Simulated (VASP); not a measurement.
# Sc2S2N in VASP: settings compared

Aim: see how the results for Sc2S2N move with the level of theory and the settings. Levels: HSE06, PBE+D3(BJ). Tasks: single point.

All numbers are computed with VASP 6.6.1; they aren't measurements. Logs are shortened: lines on timing, memory, paths and dates and some standing lists are left out, and cuts for length are marked.

### Step 1. The cell of the first run

The cell holds a slab with vacuum, 5 atoms: a = 3.293 Å, b = 3.293 Å, c = 23.879 Å, α = 90.00°, β = 90.00°, γ = 120.00°.

### Step 2. Single point, HSE06

The input, POSCAR:

```
Sc2S2N
1.0
    3.2933757827      0.0000000000      0.0000000000
   -1.6466878913      2.8521470920      0.0000000000
    0.0000000000      0.0000000000     23.8786428187
S Sc N
2 2 1
Direct
    0.3333333333      0.6666666667      0.3769058429
    0.6666666667      0.3333333333      0.6230941571
    0.6666666667      0.3333333333      0.4468598938
    0.3333333333      0.6666666667      0.5531401062
    0.0000000000      0.0000000000      0.5000000000
```

The input, INCAR.step1:

```
SYSTEM = Sc2S2N
PREC     = Accurate       ! precision mode
ENCUT    = 520            ! plane-wave cutoff, eV
EDIFF    = 1E-5           ! SCF threshold, eV
ISMEAR   = -1             ! smearing method
SIGMA    = 0.02585        ! smearing width, eV
LREAL    = .False.        ! projectors in reciprocal space
LASPH    = .True.         ! aspherical terms in the spheres
NELM     = 80             ! most SCF steps
ALGO     = Normal         ! electronic algorithm
ISIF     = 2              ! what is computed and relaxed
LWAVE    = .True.         ! write WAVECAR
LCHARG   = .False.        ! write CHGCAR
LDIPOL   = .True.       
IDIPOL   = 3            
DIPOL    = 0.5 0.5 0.500
NBANDS   = 28             ! bands
GGA      = PE             ! functional
EFIELD   = 0.1          
LUSENCCL = .False.
```

The input, INCAR.step2:

```
SYSTEM = Sc2S2N
PREC     = Accurate       ! precision mode
ENCUT    = 520            ! plane-wave cutoff, eV
EDIFF    = 1E-6           ! SCF threshold, eV
ISMEAR   = -1             ! smearing method
SIGMA    = 0.02585        ! smearing width, eV
LREAL    = .False.        ! projectors in reciprocal space
LASPH    = .True.         ! aspherical terms in the spheres
NELM     = 80             ! most SCF steps
ALGO     = Normal         ! electronic algorithm
ISIF     = 2              ! what is computed and relaxed
LWAVE    = .False.        ! write WAVECAR
LCHARG   = .False.        ! write CHGCAR
LDIPOL   = .True.       
IDIPOL   = 3            
DIPOL    = 0.5 0.5 0.500
GGA      = PE             ! functional
LHFCALC  = .True.         ! exact exchange
HFSCREEN = 0.2079         ! screening, 1/A
PRECFOCK = Fast         
NBANDS   = 28             ! bands
ISTART   = 1            
EFIELD   = 0.1          
LUSENCCL = .False.
```

The input, KPOINTS:

```
Automatic mesh
0
Gamma
  6 6 1
  0 0 0
```

Potentials or basis: VASP PAW PBE potentials, release 64 (S, Sc_sv, N).

The run is started by

```
cat potpaw_PBE.64/S/POTCAR potpaw_PBE.64/Sc_sv/POTCAR potpaw_PBE.64/N/POTCAR > POTCAR
cp INCAR.step1 INCAR
mpirun -np 1 vasp_std > vasp.out
cp INCAR.step2 INCAR
mpirun -np 1 vasp_std > vasp.out
```

OUTCAR:

```text
SYSTEM = Sc2S2N
   PREC = Accurate
   ENCUT = 520
   EDIFF = 1E-6
   ISMEAR = -1
   LREAL = .False.
   LASPH = .True.
   NELM = 80
   ISIF = 2
   GGA = PE
   LHFCALC = .True.
   HFSCREEN = 0.2079
   PRECFOCK = Fast
   ISTART = 1

 ion  position               nearest neighbor table
   1  0.333  0.667  0.377-   3 2.53   3 2.53   3 2.53
   2  0.667  0.333  0.623-   4 2.53   4 2.53   4 2.53
   3  0.667  0.333  0.447-   5 2.29   5 2.29   5 2.29   1 2.53   1 2.53   1 2.53   4 3.17   4 3.17
                             4 3.17
   4  0.333  0.667  0.553-   5 2.29   5 2.29   5 2.29   2 2.53   2 2.53   2 2.53   3 3.17   3 3.17
                             3 3.17
   5  0.000  0.000  0.500-   3 2.29   4 2.29   4 2.29   3 2.29   3 2.29   4 2.29

  LATTYP: Found a hexagonal cell.
 ALAT       =     3.2933757827
 C/A-ratio  =     7.2505065909

  Lattice vectors:

 A1 = (   3.2933757827,   0.0000000000,   0.0000000000)
 A2 = (  -1.6466878913,   2.8521470920,   0.0000000000)
 A3 = (   0.0000000000,   0.0000000000,  23.8786428187)

Analysis of symmetry for initial positions (statically):
=====================================================================
 Subroutine PRICEL returns:
 Original cell was already a primitive cell.

 Routine SETGRP: Setting up the symmetry group for a
 hexagonal supercell.

 Subroutine GETGRP returns: Found 12 space group operations
 (whereof 12 operations were pure point group operations)
 out of a pool of 24 trial point group operations.

The static configuration has the point symmetry D_3d.

Analysis of symmetry for dynamics (positions and initial velocities):
=====================================================================
 An external electric field (EFIELD) may reduce the allowed symmetry operations
 Subroutine PRICEL returns:
 Original cell was already a primitive cell.

 Routine SETGRP: Setting up the symmetry group for a
 hexagonal supercell.

 Subroutine GETGRP returns: Found  6 space group operations
 (whereof  6 operations were pure point group operations)
 out of a pool of 24 trial point group operations.

The dynamic configuration has the point symmetry C_3v.

 Subroutine INISYM returns: Found  6 space group operations
 (whereof  6 operations are pure point group operations),
 and found     1 'primitive' translations

----------------------------------------------------------------------------------------

                                     Primitive cell

  volume of cell :     224.2967

  direct lattice vectors                    reciprocal lattice vectors
     3.293375783  0.000000000  0.000000000     0.303639811  0.175306527 -0.000000000
    -1.646687891  2.852147092  0.000000000     0.000000000  0.350613053  0.000000000
     0.000000000  0.000000000 23.878642819     0.000000000 -0.000000000  0.041878427

  length of vectors
     3.293375783  3.293375783 23.878642819     0.350613053  0.350613053  0.041878427

  position of ions in fractional coordinates (direct lattice)
     0.333333333  0.666666667  0.376905843
     0.666666667  0.333333333  0.623094157
     0.666666667  0.333333333  0.446859894
     0.333333333  0.666666667  0.553140106
     0.000000000  0.000000000  0.500000000

  ion indices of the primitive-cell ions
   primitive index   ion index
                 1           1
                 2           2
                 3           3
                 4           4
                 5           5

----------------------------------------------------------------------------------------

 KPOINTS: Automatic mesh

Automatic generation of k-mesh.
 Grid dimensions read from file:
 generate k-points for:    6    6    1

 Generating k-lattice:

  Cartesian coordinates                     Fractional coordinates (reciprocal lattice)
     0.050606635  0.029217754 -0.000000000     0.166666667  0.000000000  0.000000000
     0.000000000  0.058435509  0.000000000     0.000000000  0.166666667  0.000000000
     0.000000000 -0.000000000  0.041878427     0.000000000  0.000000000  1.000000000

  Length of vectors
     0.058435509  0.058435509  0.041878427

  Shift w.r.t. Gamma in fractional coordinates (k-lattice)
     0.000000000  0.000000000  0.000000000

 Subroutine IBZKPT returns following result:
 ===========================================

 Found      7 irreducible k-points:

 Following reciprocal coordinates:
            Coordinates               Weight
  0.000000  0.000000  0.000000      1.000000
  0.166667  0.000000  0.000000      6.000000
  0.333333  0.000000  0.000000      6.000000
  0.500000  0.000000  0.000000      3.000000
  0.166667  0.166667  0.000000      6.000000
  0.333333  0.166667  0.000000     12.000000
  0.333333  0.333333  0.000000      2.000000
   k-points           NKPTS =      7   k-points in BZ     NKDIM =     36   number of bands    NBANDS=     28
   number of dos      NEDOS =    301   number of ions     NIONS =      5
   total plane-waves  NPLWV = 103680
   dimension x,y,z NGX =    24 NGY =   24 NGZ =  180
   dimension x,y,z NGXF=    48 NGYF=   48 NGZF=  360
   ions per type =               2   2   1
   NGX,Y,Z   is equivalent  to a cutoff of  12.11, 12.11, 12.53 a.u.
   NGXF,Y,Z  is equivalent  to a cutoff of  24.23, 24.23, 25.06 a.u.
 SYSTEM =  Sc2S2N
   PREC   = accura    normal or accurate (medium, high low for compatibility)
   ISTART =      1    job   : 0-new  1-cont  2-samecut
   ICHARG =      0    charge: 1-file 2-atom 10-const
   ISPIN  =      1    spin polarized calculation?
   LNONCOLLINEAR =      F non collinear calculations
   LSORBIT =      F    spin-orbit coupling
   LASPH  =      T    aspherical Exc in radial PAW
   ENCUT  =  520.0 eV  38.22 Ry    6.18 a.u.   6.12  6.12 44.40*2*pi/ulx,y,z
   NELM   =     80;   NELMIN=  2; NELMDL=  0     # of ELM steps
   EDIFF  = 0.1E-05   stopping-criterion for ELM
   LREAL  =      F    real-space projection
   EDIFFG = 0.1E-04   stopping-criterion for IOM
   NSW    =      0    number of steps for IOM
   IBRION =     -1    ionic relax: 0-MD 1-quasi-New 2-CG
   NFREE  =      0    steps in history (QN), initial steepest desc. (CG)
   ISIF   =      2    stress and relaxation
   ISYM   =      3    0-nonsym 1-usesym 2-fastsym
   POTIM  = 0.5000    time-step for ionic-motion
   TEBEG  =    0.0;   TEEND  =   0.0 temperature during run
   PSTRESS=    0.0 pullay stress
   NELECT =      39.0000    total number of electrons
   NUPDOWN=      -1.0000    fix difference up-down
   EMIN   =  10.00;   EMAX   =-10.00  energy-range for DOS
   EFERMI =   0.00;   METHOD = LEGACY
   ISMEAR =    -1;   SIGMA  =   0.03  broadening in eV -4-tet -1-fermi 0-gaus
   EFERMI_NEDOS =   21; number of points for ismear=-14 and -15
   IALGO  =     38    algorithm
   IMIX   =      1    mixing-type and parameters
     AMIX     =   0.40;   BMIX     =  1.00
     AMIX_MAG =   1.60;   BMIX_MAG =  1.00
  volume/ion in A,a.u.               =      44.86       302.73
  Fermi-wavevector in a.u.,A,eV,Ry     =   0.913739  1.726716 11.359758  0.834919
  Thomas-Fermi vector in A             =   2.038285
   LORBIT       =      0    0 simple, 1 ext, 2 COOP (PROOUT), +10 PAW based schemes
   GGA     = PE    functional components
   LHFCALC =     T    Hartree Fock is set to
   PRECFOCK=fast      Normal, Fast or Accurate (Low or Medium for compatibility)
   ENCUT4O =  -1.0   cutoff for four orbital integrals eV
   NKREDX  =     1    reduce k-point grid by
   NKREDY  =     1    reduce k-point grid by
   NKREDZ  =     1    reduce k-point grid by
   AEXX    =    0.2500 exact exchange contribution
   HFSCREEN=    0.2079 screening length (either q_TF or 0.3 A-1)
   HFSCREENC=   0.2079 screening length for correlation (either q_TF or 0.3 A-1)
   ENCUTFOCK=  -1.0 apply spherical cutoff to Coloumb kernel
   IVDW    =     0    specifies the selected vdW correction
   LEPSILON=     F    determine dielectric tensor
   LRPA    =     F    only Hartree local field effects (RPA)
 non-spin polarized calculation
  energy-cutoff  :      520.00
  volume of cell :      224.30
 maximum number of plane-waves:      6102
  NGX = 14; NGY = 14; NGZ =108

 number of electron      39.0000002 magnetization

 dipolmoment           0.000000      0.000000      0.041087 electrons x Angstroem

 Free energy of the ion-electron system (eV)
  ---------------------------------------------------
  ext. energy  EPLUGINS =         0.00000000
  ---------------------------------------------------
  free energy    TOTEN  =       -42.96923933 eV

  energy without entropy =      -42.96374722  energy(sigma->0) =      -42.96649327

 E-fermi :  -3.2001     XC(G=0):  -3.5179

 val. band max:       -3.2179970193   @ k =   0.3333   0.0000   0.0000
 cond. band min:      -2.9218543258   @ k =   0.1667   0.0000   0.0000
 fundamental gap:      0.2961426935
 Fermi energy:        -3.2000748694

 k-point     1 :       0.0000    0.0000    0.0000
  band No.  band energies     occupation
      1     -55.7141      2.00000
      2     -55.6637      2.00000
      3     -33.0098      2.00000
      4     -32.6707      2.00000
      5     -32.6357      2.00000
      6     -32.6357      2.00000
[... 20 lines left out ...]
     27       2.3376      0.00000
     28       2.3376      0.00000

 k-point     2 :       0.1667    0.0000    0.0000
  band No.  band energies     occupation
      1     -55.7006      2.00000
      2     -55.6560      2.00000
      3     -32.9783      2.00000
      4     -32.7595      2.00000
      5     -32.6882      2.00000
      6     -32.6660      2.00000
[... 20 lines left out ...]
     27       2.4601      0.00000
     28       2.5992      0.00000

 k-point     3 :       0.3333    0.0000    0.0000
  band No.  band energies     occupation
      1     -55.6719      2.00000
      2     -55.6421      2.00000
      3     -32.9931      2.00000
      4     -32.9217      2.00000
      5     -32.7881      2.00000
      6     -32.7195      2.00000
[... 89 lines left out ...]
      3     -33.0225      2.00000
      4     -32.9498      2.00000
      5     -32.8096      2.00000
      6     -32.7559      2.00000
[... 20 lines left out ...]
     27       3.1970      0.00000
     28       3.4863      0.00000

 k-point     7 :       0.3333    0.3333    0.0000
  band No.  band energies     occupation
      1     -55.6453      2.00000
      2     -55.6367      2.00000
      3     -32.9627      2.00000
      4     -32.9232      2.00000
      5     -32.9181      2.00000
      6     -32.8093      2.00000
[... 20 lines left out ...]
     27       3.0443      0.00000
     28       3.9094      0.00000

------------------------ aborting loop because EDIFF is reached ----------------------------------------

 vacuum level on the upper side and lower side of the slab       (xc-potential included)        -0.779         0.781

  FORCE on cell =-STRESS in cart. coord.  units (eV):
  Direction    XX          YY          ZZ          XY          YZ          ZX
  --------------------------------------------------------------------------------------
  -------------------------------------------------------------------------------------
  Total        0.8204867      0.8204867      0.5107975      0.0000000      0.0000000      0.0000000
  in kB        5.8608323      5.8608323      3.6486863      0.0000000      0.0000000      0.0000000
  external PRESSURE =       5.1234503 kB  Pullay stress =       0.0000000 kB

 VOLUME and BASIS-vectors are now :
 -----------------------------------------------------------------------------
  energy-cutoff  :      520.00
  volume of cell :      224.30
      direct lattice vectors                 reciprocal lattice vectors
     3.293375783  0.000000000  0.000000000     0.303639811  0.175306527 -0.000000000
    -1.646687891  2.852147092  0.000000000     0.000000000  0.350613053  0.000000000
     0.000000000  0.000000000 23.878642819     0.000000000 -0.000000000  0.041878427

 POSITION                                       TOTAL-FORCE (eV/Angst)
 -----------------------------------------------------------------------------------
     -0.00000      1.90143      9.00000        -0.000000     -0.000000     -0.079852
      1.64669      0.95072     14.87864         0.000000     -0.000000      0.073924
      1.64669      0.95072     10.67041        -0.000000     -0.000000     -0.076861
     -0.00000      1.90143     13.20824        -0.000000      0.000000      0.066810
      0.00000      0.00000     11.93932         0.000000     -0.000000      0.015979
 -----------------------------------------------------------------------------------
    total drift:                                0.000000     -0.000001     -0.000243

  FREE ENERGIE OF THE ION-ELECTRON SYSTEM (eV)
  ---------------------------------------------------
  free  energy   TOTEN  =       -42.9692393254 eV

  energy  without entropy=      -42.9637472192  energy(sigma->0) =      -42.96649327

 vacuum level on the upper side and lower side of the slab         3.268         4.812
```

Wall time 5.5 min (1 × NVIDIA H100 80GB with 1 thread of Intel Xeon Platinum 8481C at 2.70GHz (Sapphire Rapids), shared host); peak memory 1.2 GiB.

Results:

- Free energy: -42.9692 eV
- Largest force: 0.080 eV/Å
- Band gap on the k mesh: zero (an odd number of electrons rules out a gap without spin polarisation)

Forces on the atoms (eV/Å):
```
S    0.000  0.000 -0.080
S    0.000  0.000  0.074
Sc   0.000  0.000 -0.077
Sc   0.000  0.000  0.067
N    0.000  0.000  0.016
```

Caveat: the k points lie up to 0.37 Å⁻¹ apart, too coarse for converged energies and pressures of a metal; the PAW data sets were made with another functional, which shifts forces and pressure a little.

### Step 3. Single point, PBE+D3(BJ)

The input, INCAR:

```
PREC = Accurate
ENCUT = 520
EDIFF = 1E-6
ISMEAR = -1
SIGMA = 0.02585
LREAL = False
LASPH = True
NELM = 80
ALGO = Normal
ISIF = 2
LWAVE = False
LCHARG = False
LDIPOL = True
IDIPOL = 3
DIPOL = 0.5 0.5 0.500
GGA = PE
IVDW = 12
EFIELD = -0.1
NBANDS = 28
```

The input, KPOINTS:

```
Automatic mesh
0
Gamma
  18 18 1
```

The input, POSCAR:

```
Sc2S2N
1.0
    3.2932554525      0.0000000000      0.0000000000
   -1.6466277262      2.8520428830      0.0000000000
    0.0000000000      0.0000000000     23.8786255291
S Sc N
2 2 1
Direct
    0.3333333333      0.6666666667      0.3769061158
    0.6666666667      0.3333333333      0.6230938842
    0.6666666667      0.3333333333      0.4468581115
    0.3333333333      0.6666666667      0.5531418885
    0.0000000000      0.0000000000      0.5000000000
```

Potentials or basis: VASP PAW PBE potentials, release 64 (S, Sc_sv, N).

The run is started by

```
cat potpaw_PBE.64/S/POTCAR potpaw_PBE.64/Sc_sv/POTCAR potpaw_PBE.64/N/POTCAR > POTCAR
mpirun -np 1 vasp_std > vasp.out
```

Wall time 3.3 min (1 thread of Intel Xeon 6975P-C (Granite Rapids), shared host); peak memory 0.44 GiB.

The run converged. Its results:

```yaml
Free_energy: -37.4743 eV
Largest_force: 0.037 eV/Å
Band_gap_on_the_k_mesh: zero (an odd number of electrons rules out a gap without spin polarisation)
Dispersion_energy_per_atom: -0.294 eV
```

Forces on the atoms (eV/Å):
```
S    0.000  0.000 -0.030
S    0.000  0.000  0.037
Sc   0.000  0.000 -0.010
Sc   0.000  0.000  0.014
N    0.000  0.000 -0.011
```

Levels at points of the mesh, in eV from the Fermi level:
| k point | band 17 | band 18 | band 19 | band 20 | band 21 | band 22 | band 23 | band 24 |
| --- | --- | --- | --- | --- | --- | --- | --- | --- |
| (0.00, 0.00, 0.00) | 0.30 | 0.30 | 1.03 | 1.03 | 2.50 | 2.58 | 2.58 | 3.54 |
| (0.50, 0.00, 0.00) | -1.63 | -1.08 | -0.43 | -0.15 | 0.78 | 3.17 | 4.46 | 4.56 |
